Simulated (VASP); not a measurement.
These are PBE GGA, VASP's PBE PAW potentials (set 64) (plane waves; VASP 6.6.1) values and carry that method's errors.

A VASP calculation is set up with these files.

### INCAR
```
SYSTEM = Pd, (111) planes slid
PREC = Normal; ENCUT = 400; LREAL = Auto
LASPH = .True.; SYMPREC = 1E-4
EDIFF = 1E-6; NELM = 100; NELMIN = 4
ALGO = Normal; LMAXMIX = 4
ISMEAR = 1; SIGMA = 0.1
GGA = PE
LWAVE = .False.; LCHARG = .False.; LORBIT = 11
LVHAR = .True.
```

**POSCAR**
```
Pd, (111) planes slid
2.7506450
  1.0000000000   0.0000000000   0.0000000000
 -0.5000001818   0.8660256049   0.0000000000
 -0.3750000454  -0.2165063103   7.3484702679
Pd
9
Cart
 -0.0000000000   0.0000000000   0.0007348470
  0.4999998043   0.2886751396   0.8172307270
 -0.0000003914   0.5773502791   1.6337266069
  0.0000005947  -0.0000001862   2.4502224868
  0.5000003990   0.2886749534   3.2667183668
 -0.0000006717   0.5773507424   4.0832215952
 -0.0000006856   0.0000002771   4.8997174751
 -0.4999998813   0.2886754167   5.7162133550
 -0.0000000770   0.5773505562   6.5327092350
```

### KPOINTS
```
kpoints
0
G
  14 14 2
0 0 0
```

POTCAR, in this order: Pd (PBE.64 set). Program: vasp_std. Read from the step before: WAVECAR.

Output of the run:

OUTCAR:
```
 ion  position               nearest neighbor table
   1  0.000  0.000  0.000-   9 2.28   2 2.75   2 2.75   2 2.75   9 3.30   9 3.30
   2  0.722  0.361  0.111-   1 2.75   3 2.75   1 2.75   3 2.75   1 2.75   3 2.75
   3  0.444  0.722  0.222-   4 2.75   2 2.75   2 2.75   2 2.75   4 2.75   4 2.75
   4  0.167  0.083  0.333-   3 2.75   5 2.75   5 2.75   5 2.75   3 2.75   3 2.75
   5  0.889  0.444  0.445-   4 2.75   4 2.75   4 2.75   6 2.75   6 2.75   6 2.75
   6  0.611  0.806  0.556-   7 2.75   7 2.75   7 2.75   5 2.75   5 2.75   5 2.75
   7  0.333  0.167  0.667-   8 2.75   6 2.75   6 2.75   6 2.75   8 2.75   8 2.75
   8  0.056  0.528  0.778-   7 2.75   9 2.75   9 2.75   9 2.75   7 2.75   7 2.75
   9  0.778  0.889  0.889-   1 2.28   8 2.75   8 2.75   8 2.75   1 3.30   1 3.30
  LATTYP: Found a base centered monoclinic cell.
 ALAT       =     4.7642567372
 B/A-ratio  =     0.5773504412
 C/A-ratio  =     4.2500007393
 COS(beta)  =    -0.0588235237
 Subroutine PRICEL returns:
 Original cell was already a primitive cell.
 Subroutine GETGRP returns: Found  4 space group operations
The static configuration has the point symmetry C_1h.
 The point group associated with its full space group is C_2h.
The dynamic configuration has the point symmetry C_1h.
 Subroutine INISYM returns: Found  4 space group operations
 Subroutine IBZKPT returns following result:
 Found    114 irreducible k-points:

...
```

**OSZICAR**
```
       N       E                     dE             d eps       ncg     rms          rms(c)
DAV:   1    -0.462071387804E+02   -0.46207E+02   -0.21172E-01 17828   0.199E+00    0.261E+00
DAV:   2    -0.588789371932E+02   -0.12672E+02   -0.42562E+01 17850   0.494E+01    0.258E+01
DAV:   3    -0.463808594654E+02    0.12498E+02   -0.18000E+01 16786   0.289E+01    0.575E+00
DAV:   4    -0.462055768939E+02    0.17528E+00   -0.83598E-01 12828   0.482E+00    0.276E+00
DAV:   5    -0.461706095132E+02    0.34967E-01   -0.19612E-01 13176   0.233E+00    0.948E-01
DAV:   6    -0.461626061216E+02    0.80034E-02   -0.40578E-02 13284   0.158E+00    0.306E-01
DAV:   7    -0.461636616067E+02   -0.10555E-02   -0.11130E-02 13076   0.749E-01    0.462E-01
DAV:   8    -0.461625509334E+02    0.11107E-02   -0.46115E-03 13254   0.514E-01    0.293E-01
DAV:   9    -0.461624111662E+02    0.13977E-03   -0.16618E-04 12808   0.659E-02    0.238E-01
DAV:  10    -0.461621199182E+02    0.29125E-03   -0.83809E-04 14252   0.140E-01    0.549E-02
DAV:  11    -0.461621153991E+02    0.45191E-05   -0.26906E-05 12786   0.326E-02    0.428E-02
DAV:  12    -0.461621082890E+02    0.71102E-05   -0.10454E-05  7592   0.164E-02    0.215E-02
DAV:  13    -0.461621059114E+02    0.23775E-05   -0.95235E-06  7446   0.132E-02    0.259E-03
DAV:  14    -0.461621058826E+02    0.28882E-07   -0.43221E-07  6342   0.433E-03
   1 F= -.46162106E+02 E0= -.46160870E+02  d E =-.370668E-02
```

OUTCAR:
```
------------------------ aborting loop because EDIFF is reached ----------------------------------------
  FORCE on cell =-STRESS in cart. coord.  units (eV):
  Direction    XX          YY          ZZ          XY          YZ          ZX
  --------------------------------------------------------------------------------------
  Total        5.4644366      5.3474518     12.5928293      0.1013130      0.6922341      1.1989850
  in kB       66.1035331     64.6883619    152.3360163      1.2255880      8.3739870     14.5041743
  external PRESSURE =      94.3759704 kB  Pullay stress =       0.0000000 kB
  volume of cell :      132.44
      direct lattice vectors                 reciprocal lattice vectors
     2.750645000  0.000000000  0.000000000     0.363551094  0.209896350  0.024736517
    -1.375323000  2.382129000  0.000000000     0.000000000  0.419792547  0.012368252
    -1.031492000 -0.595532000 20.213033000     0.000000000  0.000000000  0.049473031
 POSITION                                       TOTAL-FORCE (eV/Angst)
 -----------------------------------------------------------------------------------
     -0.00000      0.00000      0.00202         0.503096      0.290463      2.968868
      1.37532      0.79404      2.24791        -0.006044     -0.003489      0.006675
     -0.00000      1.58809      4.49380         0.000018      0.000011      0.028212
      0.00000     -0.00000      6.73969         0.007655      0.004420      0.008770
      1.37532      0.79404      8.98558         0.000000      0.000000      0.000000
     -0.00000      1.58809     11.23149        -0.007655     -0.004420     -0.008770
     -0.00000      0.00000     13.47738        -0.000018     -0.000011     -0.028212
     -1.37532      0.79404     15.72327         0.006044      0.003489     -0.006675
     -0.00000      1.58809     17.96916        -0.503096     -0.290463     -2.968868
 -----------------------------------------------------------------------------------
    total drift:                                0.000340      0.000197      0.002118
  FREE ENERGIE OF THE ION-ELECTRON SYSTEM (eV)
  ---------------------------------------------------
  free  energy   TOTEN  =       -46.1621058826 eV

  energy  without entropy=      -46.1583992030  energy(sigma->0) =      -46.16087032

 total charge

# of ion       s       p       d       tot
------------------------------------------
    1        0.519   0.500   8.527   9.546
    2        0.491   0.477   8.490   9.457
    3        0.491   0.479   8.476   9.446
    4        0.491   0.479   8.477   9.447
    5        0.491   0.478   8.478   9.447
    6        0.491   0.479   8.477   9.447
    7        0.491   0.479   8.476   9.446
    8        0.491   0.477   8.490   9.457
    9        0.519   0.500   8.527   9.546
--------------------------------------------------
tot          4.474   4.347  76.419  85.240
```
(Selected blocks of OUTCAR.)

The cell is a supercell, built from Pd (fcc).
